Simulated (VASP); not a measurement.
Data:

```
CELL_PARAMETERS angstrom
      2.01350    -3.48749     0.00000
      2.01350     3.48749     0.00000
      0.00000     0.00000     5.06457
ATOMIC_POSITIONS crystal
  Te 0.33333 0.66667 0.26408
  Te 0.66667 0.33333 0.73592
  Pt 0.00000 0.00000 0.00000
```

The numbers are results of LDA (Ceperley-Alder, Perdew-Zunger) with spin-orbit coupling, VASP's LDA PAW potentials (set 64) (plane waves; VASP 6.6.1), not measurements. Settings: 400 eV cut-off, 8×8×6 Γ-centred mesh, Gaussian smearing of 0.050 eV, potentials Te Pt.

Question: The job: PtTe$_{2}$ (1T layered), 3 atoms, LDA+SOC, static run followed by bands along nine high-symmetry lines (5 k-points each), 400 eV, 8×8×6 Γ-centred mesh. Roughly how much core time does it take on a busy server core?

Answer: About 2 core-minutes (one run on a shared machine, a rough figure). The self-consistent part had 50 irreducible k-points, 30 bands, up to 2638 plane waves and 14 electronic steps.

The compound is PtTe2 in the 1T layered structure. It was relaxed first.
